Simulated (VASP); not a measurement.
## CoC (relaxed from the rock salt structure, space group Fm-3m): computed properties

Calculation: PBEsol GGA, VASP's PBE PAW potentials (set 64) (plane waves; VASP).

| Quantity | Value |
|---|---|
| space group | Fm-3m (225) |
| cell | a = b = c = 3.959 Å, α = β = γ = 90.00° |
| volume per atom | 7.75 Å^3/atom |
| band gap (over mesh and band path) | none (metal, semimetal or under 0.01 eV) |
| density | 7.60 g/cm³ |

```cif
data_CCo
_chemical_formula_sum 'Co1 C1'
_space_group_name_H-M_alt 'P 1'
_space_group_IT_number 1
_cell_length_a 2.79912
_cell_length_b 2.79912
_cell_length_c 2.79912
_cell_angle_alpha 60.000
_cell_angle_beta 60.000
_cell_angle_gamma 60.000
loop_
_space_group_symop_operation_xyz
  'x, y, z'
loop_
_atom_site_label
_atom_site_type_symbol
_atom_site_fract_x
_atom_site_fract_y
_atom_site_fract_z
_atom_site_occupancy
Co1 Co 0.00000 0.00000 0.00000 1
C1 C 0.50000 0.50000 0.50000 1
```

The structure was generated: CoC was put into the rock salt type (Fm-3m), which need not be its known phase. It was relaxed first, which changed the volume by -25 %. Symmetry was kept, so distortions that lower it aren't found.
